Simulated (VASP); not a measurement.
OSZICAR of a VASP run on SrTe (rock salt):

OSZICAR:
```
       N       E                     dE             d eps       ncg     rms          rms(c)
DAV:   1     0.719729198766E+02    0.71973E+02   -0.70013E+03   480   0.116E+03
DAV:   2    -0.825586639216E-01   -0.72055E+02   -0.67507E+02   588   0.201E+02
DAV:   3    -0.428007182116E+01   -0.41975E+01   -0.41007E+01   720   0.432E+01
DAV:   4    -0.442204176360E+01   -0.14197E+00   -0.14180E+00   728   0.724E+00
DAV:   5    -0.442479521067E+01   -0.27534E-02   -0.27532E-02   652   0.899E-01    0.167E+01
DAV:   6    -0.431986210777E+01    0.10493E+00   -0.20411E-01   592   0.257E+00    0.100E+01
DAV:   7    -0.432316507616E+01   -0.33030E-02   -0.22748E-01   664   0.311E+00    0.877E-01
DAV:   8    -0.432183478523E+01    0.13303E-02   -0.27049E-02   580   0.838E-01    0.263E-01
DAV:   9    -0.432214671523E+01   -0.31193E-03   -0.97144E-04   600   0.243E-01    0.708E-02
DAV:  10    -0.432230703076E+01   -0.16032E-03   -0.13102E-04   560   0.832E-02    0.211E-02
DAV:  11    -0.432233659030E+01   -0.29560E-04   -0.34939E-05   588   0.432E-02    0.224E-02
DAV:  12    -0.432233724599E+01   -0.65569E-06   -0.18470E-06   684   0.719E-03    0.482E-03
DAV:  13    -0.432233734162E+01   -0.95630E-07   -0.40213E-07   592   0.361E-03
   1 F= -.43223373E+01 E0= -.43223373E+01  d E =-.967721E-21
```

### Question
Which electronic solver shows in the log?

### Answer
It is blocked Davidson (ALGO = Normal, or the opening steps of other solvers). The INCAR had ALGO = Normal.

### Question
Can the final energy be trusted as converged?

### Answer
Self-consistency was reached. It stopped with EDIFF = 1E-7, NELM = 100 (optB86b-vdW, plane waves, VASP's PBE PAW potentials (set 64)).

The compound is SrTe in the rock salt structure. This cell is one point of a volume scan, at 0.97 of the reference volume.
